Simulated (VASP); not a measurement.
Computed with optB86b-vdW, VASP's PBE PAW potentials (set 64) (plane waves; VASP).

The input files of a VASP run:

**KPOINTS**
```
Automatic mesh
0
Gamma
18 18 10
0 0 0
```

POSCAR:
```
Be
1
    1.1149936908    -1.9312255545     0.0000000000
    1.1149936908     1.9312255545     0.0000000000
    0.0000000000     0.0000000000     3.4914949875
Be
2
Direct
  0.3333330000   0.6666670000   0.2500000000
  0.6666670000   0.3333330000   0.7500000000
```

INCAR:
```
SYSTEM = Be
PREC = Accurate
ENCUT = 520
EDIFF = 1E-7
NELM = 100
ALGO = Normal
LREAL = .FALSE.
LASPH = .TRUE.
ISMEAR = 1
SIGMA = 0.1
GGA = MK
PARAM1 = 0.1234
PARAM2 = 1.0
LUSE_VDW = .TRUE.
AGGAC = 0.0
LWAVE = .FALSE.
LCHARG = .FALSE.
ISIF = 4
IBRION = 2
NSW = 30
EDIFFG = -0.01
```

POTCAR, in this order: Be (PBE.64 set). Program: vasp_std.

What VASP printed:

### OUTCAR
```
 ion  position               nearest neighbor table
   1  0.333  0.667  0.250-   2 2.17   2 2.17   2 2.17   2 2.17   2 2.17   2 2.17
   2  0.667  0.333  0.750-   1 2.17   1 2.17   1 2.17   1 2.17   1 2.17   1 2.17
  LATTYP: Found a hexagonal cell.
 ALAT       =     2.2299872360
 C/A-ratio  =     1.5657017812
 Subroutine PRICEL returns:
 Original cell was already a primitive cell.
 Subroutine GETGRP returns: Found 24 space group operations
The static configuration has the point symmetry D_3d.
 The point group associated with its full space group is D_6h.
The dynamic configuration has the point symmetry D_3d.
 Subroutine INISYM returns: Found 24 space group operations
 Subroutine IBZKPT returns following result:
 Found    222 irreducible k-points:

 Following reciprocal coordinates:
            Coordinates               Weight
  0.000000  0.000000  0.000000      1.000000
  0.055556 -0.000000  0.000000      6.000000
  0.111111 -0.000000  0.000000      6.000000
  0.166667  0.000000  0.000000      6.000000
  0.222222 -0.000000  0.000000      6.000000
  0.277778  0.000000  0.000000      6.000000
  0.333333 -0.000000  0.000000      6.000000
  0.388889  0.000000  0.000000      6.000000
  0.444444 -0.000000  0.000000      6.000000
  0.500000 -0.000000  0.000000      3.000000
  0.055556  0.055556  0.000000      6.000000
  0.111111  0.055556  0.000000     12.000000
  0.166667  0.055556  0.000000     12.000000
  0.222222  0.055556  0.000000     12.000000
  0.277778  0.055556  0.000000     12.000000
  0.333333  0.055556  0.000000     12.000000
  0.388889  0.055556  0.000000     12.000000
  0.444444  0.055556  0.000000     12.000000
  0.111111  0.111111  0.000000      6.000000
  0.166667  0.111111  0.000000     12.000000
  0.222222  0.111111  0.000000     12.000000
  0.277778  0.111111  0.000000     12.000000
  0.333333  0.111111  0.000000     12.000000
  0.388889  0.111111  0.000000     12.000000
  0.444444  0.111111  0.000000      6.000000
  0.166667  0.166667  0.000000      6.000000
  0.222222  0.166667  0.000000     12.000000
  0.277778  0.166667  0.000000     12.000000
  0.333333  0.166667  0.000000     12.000000
  0.388889  0.166667  0.000000     12.000000
  0.222222  0.222222  0.000000      6.000000
  0.277778  0.222222  0.000000     12.000000
  0.333333  0.222222  0.000000     12.000000
  0.388889  0.222222  0.000000      6.000000
  0.277778  0.277778  0.000000      6.000000
  0.333333  0.277778  0.000000     12.000000
  0.333333  0.333333  0.000000      2.000000
  0.000000  0.000000  0.100000      2.000000
  0.055556 -0.000000  0.100000     12.000000
  0.111111 -0.000000  0.100000     12.000000
   k-points           NKPTS =    222   k-points in BZ     NKDIM =    222   number of bands    NBANDS=      6
   number of dos      NEDOS =    301   number of ions     NIONS =      2
   total plane-waves  NPLWV =   9072
   dimension x,y,z NGX =    18 NGY =   18 NGZ =   28
   dimension x,y,z NGXF=    36 NGYF=   36 NGZF=   56
   ions per type =               2
   PREC   = accura    normal or accurate (medium, high low for compatibility)
   ISTART =      0    job   : 0-new  1-cont  2-samecut
   ICHARG =      2    charge: 1-file 2-atom 10-const
   ISPIN  =      1    spin polarized calculation?
   LNONCOLLINEAR =      F non collinear calculations
   LSORBIT =      F    spin-orbit coupling
   INIWAV =      1    electr: 0-lowe 1-rand  2-diag
   ENCUT  =  520.0 eV  38.22 Ry    6.18 a.u.   4.15  4.15  6.49*2*pi/ulx,y,z
   NELM   =    100;   NELMIN=  2; NELMDL= -5     # of ELM steps
   EDIFF  = 0.1E-06   stopping-criterion for ELM
   LREAL  =      F    real-space projection
...
```

File OSZICAR:
```
       N       E                     dE             d eps       ncg     rms          rms(c)
DAV:   1    -0.137112287307E+01   -0.13711E+01   -0.18232E+03  2688   0.553E+02
DAV:   2    -0.653267353674E+01   -0.51616E+01   -0.49913E+01  4080   0.654E+01
DAV:   3    -0.656801963129E+01   -0.35346E-01   -0.35346E-01  3486   0.480E+00
DAV:   4    -0.656806894420E+01   -0.49313E-04   -0.49313E-04  3906   0.152E-01
DAV:   5    -0.656806898795E+01   -0.43758E-07   -0.43613E-07  3444   0.234E-03    0.129E+00
DAV:   6    -0.654089869643E+01    0.27170E-01   -0.26256E-03  3156   0.811E-01    0.792E-01
DAV:   7    -0.653083251247E+01    0.10066E-01   -0.31494E-03  3114   0.909E-01    0.265E-02
DAV:   8    -0.653080782214E+01    0.24690E-04   -0.58727E-06  3924   0.409E-02    0.113E-02
DAV:   9    -0.653080649439E+01    0.13277E-05   -0.23832E-06  3000   0.262E-02    0.793E-04
DAV:  10    -0.653080600172E+01    0.49267E-06   -0.16694E-08  2898   0.209E-03    0.247E-04
DAV:  11    -0.653080578831E+01    0.21342E-06   -0.46589E-09  1830   0.978E-04    0.239E-05
DAV:  12    -0.653080579223E+01   -0.39196E-08   -0.30744E-10  1764   0.254E-04
   1 F= -.65308058E+01 E0= -.65307571E+01  d E =-.653081E+01
       N       E                     dE             d eps       ncg     rms          rms(c)
DAV:   1    -0.653228863933E+01   -0.14829E-02   -0.15289E-02  3348   0.831E-01    0.464E-02
DAV:   2    -0.653229205369E+01   -0.34144E-05   -0.63744E-05  3234   0.771E-02    0.292E-02
DAV:   3    -0.653229031705E+01    0.17366E-05   -0.17676E-06  3822   0.176E-02    0.436E-04
DAV:   4    -0.653229031331E+01    0.37422E-08   -0.62487E-09  2742   0.992E-04
   2 F= -.65322903E+01 E0= -.65322271E+01  d E =-.148452E-02
```

File OUTCAR:
```
------------------------ aborting loop because EDIFF is reached ----------------------------------------
  FORCE on cell =-STRESS in cart. coord.  units (eV):
  Direction    XX          YY          ZZ          XY          YZ          ZX
  --------------------------------------------------------------------------------------
  Total        0.7483053      0.7483051      0.7751862      0.0000000      0.0000000     -0.0000000
  in kB       79.7338168     79.7338025     82.5980460      0.0000000      0.0000000     -0.0000000
  external PRESSURE =      80.6885551 kB  Pullay stress =       0.0000000 kB
  volume of cell :       15.04
      direct lattice vectors                 reciprocal lattice vectors
     1.111298349 -1.924825031 -0.000000000     0.449924181 -0.259763870  0.000000000
     1.111298349  1.924825031  0.000000000     0.449924181  0.259763870  0.000000000
    -0.000000000  0.000000000  3.514753769    -0.000000000 -0.000000000  0.284514952
 POSITION                                       TOTAL-FORCE (eV/Angst)
 -----------------------------------------------------------------------------------
      1.11130      0.64161      0.87869         0.000000      0.000000      0.000000
      1.11130     -0.64161      2.63607        -0.000000     -0.000000      0.000000
 -----------------------------------------------------------------------------------
    total drift:                               -0.000000     -0.000004      0.000005
  FREE ENERGIE OF THE ION-ELECTRON SYSTEM (eV)
  ---------------------------------------------------
  free  energy   TOTEN  =        -6.5322903133 eV

  energy  without entropy=       -6.5321007487  energy(sigma->0) =       -6.53222713

 reached required accuracy - stopping structural energy minimisation
```
(Selected blocks of OUTCAR.)

File CONTCAR:
```
Be
   1.00000000000000
     1.1112983493580075   -1.9248250308095782   -0.0000000000000000
     1.1112983493580075    1.9248250308095782    0.0000000000000000
    -0.0000000000000000    0.0000000000000000    3.5147537693262887
  Be
     2
Direct
     0.3333330000000032    0.6666669999999968    0.2500000000000000
     0.6666669999999968    0.3333330000000032    0.7500000000000000
```

OUTCAR:
```
 val. band max:        7.4843552164   @ k =   0.2778   0.2778   0.1000

 cond. band min:       7.6573558429   @ k =   0.3333   0.2778   0.3000


 Fermi energy:         7.6455839176

 k-point     1 :       0.0000    0.0000    0.0000
  band No.  band energies     occupation
      1      -4.1388      2.00000
      2       2.8062      2.00000
      3       8.7005     -0.00000
      4      24.1721      0.00000
      5      24.1721      0.00000
      6      27.1202      0.00000

 k-point     2 :       0.0556   -0.0000    0.0000
  band No.  band energies     occupation
      1      -4.0484      2.00000
      2       2.9269      2.00000
      3       8.7232     -0.00000
      4      23.4061      0.00000
      5      23.5855      0.00000
      6      27.1314      0.00000

 k-point     3 :       0.1111   -0.0000    0.0000
  band No.  band energies     occupation
      1      -3.7768      2.00000
      2       3.2888      2.00000
      3       8.7855     -0.00000
      4      21.5422      0.00000
      5      22.4168      0.00000
      6      27.0889      0.00000

 k-point     4 :       0.1667    0.0000    0.0000
  band No.  band energies     occupation
      1      -3.3237      2.00000
      2       3.8905      2.00000
      3       8.8619     -0.00000
      4      19.2592      0.00000
      5      21.1821      0.00000
      6      26.7787      0.00000

 k-point     5 :       0.2222   -0.0000    0.0000
  band No.  band energies     occupation
      1      -2.6891      2.00000
      2       4.7299      2.00000
      3       8.8799     -0.00000
      4      17.0247      0.00000
      5      20.0496      0.00000
      6      25.1517      0.00000

 k-point     6 :       0.2778    0.0000    0.0000
  band No.  band energies     occupation
      1      -1.8742      2.00000
      2       5.8024      2.00000
      3       8.6616     -0.00000
      4      15.2104      0.00000
      5      19.0837      0.00000
      6      22.6830      0.00000
...
```

This is Be in the hcp structure, a metal: the space between the printed "val. band max" and "cond. band min" comes from the finite k-mesh and isn't a band gap. This cell is one point of a volume scan, at 0.94 of the reference volume. Symmetry was kept, so distortions that lower it aren't found.
